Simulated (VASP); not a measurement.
Magnetocrystalline anisotropy of VSe$_{2}$ (space group P-3m1) from spin-orbit runs on the fixed collinear density, with SAXIS along Cartesian [0 0 1] and [1 0 0].

```
VSe2
1.0
    3.34813     0.00000     0.00000
   -1.67406     2.89957     0.00000
    0.00000     0.00000     6.64936
V Se
1 2
Direct
  0.00000   0.00000   0.00000
  0.66667   0.33333   0.76303
  0.33333   0.66667   0.23697
```

The numbers are results of PBE GGA with spin-orbit coupling, VASP's PBE PAW potentials (set 64) (plane waves; VASP 6.6.1), not measurements. Settings: 400 eV cut-off, 12×12×5 Γ-centred mesh, tetrahedra with Blöchl corrections, potentials V_sv Se.

Such energies are good to about 0.2 meV per cell. Without a dispersion term in the relaxation, distances and binding between the weakly bound layers, chains or molecules are unreliable, and so is what depends on them.

Q: Which of the two axes is easier, and by how much?

A: [1 0 0] comes out lower by 0.25 meV per cell, but that is barely more than the numerical noise, so the easy axis isn't settled.

The structure comes from a computed database's VSe2 entry (P-3m1); how it stands against other phases isn't given here. It was relaxed first. Bulk VSe2 in this structure has no magnetic order in experiment, so this isn't an anisotropy that could be measured in it.
